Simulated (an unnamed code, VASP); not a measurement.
# Ca4Mg4Si37B6O91 (glassy 77SiO2-6B2O3-8CaO-8MgO (mol %)): VASP beside the unnamed code, part 2 of 2

Aim: how closely do two programs agree when they are given the same cell, functional and k mesh? Of the first pair: The structure shown is the start of the unnamed-code relaxation below; VASP solves that cell, so the two are compared at the walk's first step.

VASP 6.6.1 and the unnamed code.

So far. Step 3 (VASP: single point, PBE, start cell, pair 1): The run ends at a pressure of -1.35 GPa, with forces up to 0.39 eV/Å.

### Step 5. The unnamed code: relaxation, PBE

This run makes the geometry at which the two programs are then compared.

The structure compared here is the end of the unnamed-code relaxation.

This is the run of step 2 again, met here at its other cell.

### Step 6. VASP: single point, PBE, relaxed atoms in a fixed cell, pair 2

The same cell, functional and mesh now go to VASP, with its own data sets.

INCAR reads:

```
SYSTEM = Ca4Mg4Si37B6O91
PREC = Accurate
ENCUT = 600
EDIFF = 1E-06
NELM = 120
ISMEAR = 0
SIGMA = 0.01
LREAL = Auto
ALGO = Normal
GGA = PE
NBANDS = 479
LORBIT = 11
LWAVE = .FALSE.
LCHARG = .FALSE.
ISIF = 2
LASPH = .TRUE.
GGA_COMPAT = .FALSE.
EFERMI = MIDGAP
```

POSCAR reads:

```
Ca4Mg4Si37B6O91
1.0
   12.8046400000      0.1416700000     -0.0158200000
    0.1430900000     12.9545300000      0.0185100000
   -0.0159800000      0.0185100000     12.3066100000
Si B Ca Mg O
37 6 4 4 91
Direct
    0.1168600000      0.1813300000      0.4954200000
    0.9076500000      0.5893200000      0.8182800000
    0.6495400000      0.7277400000      0.5728800000
    0.9337000000      0.5314900000      0.4828800000
    0.3368900000      0.2787000000      0.4573500000
    0.2286400000      0.2067700000      0.1088500000
    0.5654800000      0.2187400000      0.8933500000
    0.9876400000      0.0680500000      0.3165400000
    0.8448400000      0.3782200000      0.7702100000
    0.5215500000      0.1108300000      0.1684800000
    0.2075400000      0.0302200000      0.6683900000
    0.3960800000      0.7771500000      0.0699900000
    0.0863600000      0.5070900000      0.9439300000
    0.2789200000      0.3970400000      0.2431600000
    0.9641600000      0.7874100000      0.6979100000
    0.8170800000      0.9024500000      0.3258100000
    0.1607000000      0.8236300000      0.0548700000
    0.1863400000      0.7861900000      0.6158500000
    0.5687900000      0.6293200000      0.7678900000
    0.2909500000      0.4181600000      0.6650200000
    0.4244300000      0.5357600000      0.1005500000
    0.6598900000      0.2646700000      0.2685500000
    0.6340800000      0.2988700000      0.6550100000
    0.3778400000      0.1068100000      0.9577300000
    0.0042300000      0.9135600000      0.9040600000
    0.0483400000      0.3777900000      0.6383000000
    0.0374200000      0.4808900000      0.2553100000
    0.6975900000      0.0544700000      0.0186800000
    0.5873200000      0.9181000000      0.4366400000
    0.4137300000      0.9285800000      0.2753100000
[... 106 atom lines left out ...]
    0.2977300000      0.2977000000      0.1612300000
    0.2751800000      0.7712900000      0.0346500000
    0.8145700000      0.8829200000      0.1925500000
    0.0817600000      0.7439900000      0.6835900000
    0.9140200000      0.2599200000      0.0477200000
    0.3039400000      0.6021700000      0.8096500000
```

KPOINTS reads:

```
Automatic mesh
0
Gamma
1 1 1
0 0 0
```

PAW data sets: Si, B, Ca_sv, Mg and O (PBE family, release 64).

Run with:

```bash
> export OMP_NUM_THREADS=3
> mpirun -np 1 vasp_gam
```

What it wrote:

```text
[... set-up lines as in an earlier step ...]
 entering main loop
       N       E                     dE             d eps       ncg     rms          rms(c)
DAV:   1     0.810418512203E+04    0.81042E+04   -0.47746E+05   966   0.174E+03
DAV:   2    -0.438535193703E+03   -0.85427E+04   -0.82566E+04  1197   0.412E+02
DAV:   3    -0.121339694107E+04   -0.77486E+03   -0.76996E+03  1148   0.134E+02
DAV:   4    -0.123384016682E+04   -0.20443E+02   -0.20354E+02  1180   0.223E+01
[...]
DAV:  18    -0.108951470176E+04    0.52136E-05   -0.99221E-06  1092   0.522E-03    0.195E-02
DAV:  19    -0.108951469704E+04    0.47180E-05   -0.18269E-05  1028   0.951E-03    0.771E-03
DAV:  20    -0.108951469658E+04    0.46064E-06   -0.67253E-06  1116   0.615E-03
   1 F= -.10895147E+04 E0= -.10895147E+04  d E =0.000000E+00
```

Hardware: 1 × NVIDIA H100 80GB HBM3 (shared with other runs) with 1 MPI rank × 3 threads of AMD EPYC 7R13 (Zen 3), shared host.

From OUTCAR (step 6):

```text
  Total      -16.2264510     -5.0568930     -5.8813243      1.2305716     -0.2021118      0.1705188
  in kB      -12.7368308     -3.9693701     -4.6165013      0.9659279     -0.1586462      0.1338474
  external PRESSURE =      -7.1075674 kB  Pullay stress =       0.0000000 kB

  FREE ENERGIE OF THE ION-ELECTRON SYSTEM (eV)
  ---------------------------------------------------
  free  energy   TOTEN  =     -1089.5146965800 eV

  energy  without entropy=    -1089.5146965800  energy(sigma->0) =    -1089.51469658

[... 1 part as in an earlier step ...]

[... 2 further parts left out ...]
[key lines of the parts left out:]
E-fermi :   3.1910
```

The run ends at a pressure of -0.71 GPa, with forces up to 0.14 eV/Å.

### Step 7. Side by side

What differs besides the data sets and the points named for the pairs above, as far as they apply: the data sets hold 792 valence electrons in the unnamed code (on its default PAW (the set named soft_2) files) and 760 in VASP; the cutoff is 420 eV in the unnamed code and 600 eV in VASP (PREC = Accurate, projectors in real space). Total energies have different zeros and are not compared.

Compared:

| quantity | unnamed code | VASP | difference |
| --- | --- | --- | --- |
| pressure (GPa) | -0.62 | -0.71 | +0.09 |
| gap on the k mesh (eV) | 3.752 | 3.742 | +0.010 |

Forces on 7 of the 142 atoms, those with the largest forces and the largest differences (eV/Å; atoms numbered as in POSCAR):

| atom | unnamed code x, y, z | VASP x, y, z |
| --- | --- | --- |
| Si7 | -0.001, 0.000, -0.004 | 0.002, -0.051, -0.109 |
| Si15 | -0.039, 0.001, 0.021 | -0.098, 0.028, 0.048 |
| Si27 | -0.009, -0.015, 0.010 | 0.055, -0.031, 0.086 |
| O78 | 0.002, 0.008, -0.005 | -0.006, 0.050, 0.092 |
| O87 | -0.007, 0.016, -0.003 | -0.042, 0.100, -0.040 |
| O99 | -0.009, -0.006, -0.013 | -0.078, -0.040, -0.103 |
| O133 | -0.007, 0.002, 0.013 | -0.022, 0.006, 0.130 |

The forces differ by 25 meV/Å r.m.s., which is 78.1 % of the r.m.s. force of 0.032 eV/Å (both taken over all components). A gap on the mesh is an upper bound, since the band edges may lie between its points.

### Step 8. Results

```yaml
r_m_s_force_difference_single_point_pbe_start_cell_pair_1: 26 meV/Å
r_m_s_force_difference_single_point_pbe_relaxed_atoms_in_a_fixed_cell_pair_2: 25 meV/Å
```

What this shows: The r.m.s. force difference is 26 meV/Å (single point, PBE, start cell, pair 1), beyond the 12 meV/Å picked in this series as the mark of a large difference. The data sets hold unlike numbers of valence electrons (792 in the unnamed code and 760 in VASP), so part of the differences may come from the potentials. What causes the difference of the single point, PBE, start cell, pair 1 pair stays open here. What causes the difference of the single point, PBE, relaxed atoms in a fixed cell, pair 2 pair stays open here. How closely two codes agree says nothing of how well the functional describes the real material.

[Lines on the potential files, build, host, timing and source positions are cut from VASP's logs without a mark.]

[Logs are printed without paths, hosts, clocks, repeated set-up lines and the standing remarks that a program may print on its own settings, such as how far it seeks lower states.]

[Hosts, paths, dates, database ids (printed as entryN), source tags and the programs' standing remarks are cut or masked in the printed files.]

[VASP runs that did not converge can be left out without a line of their own.]
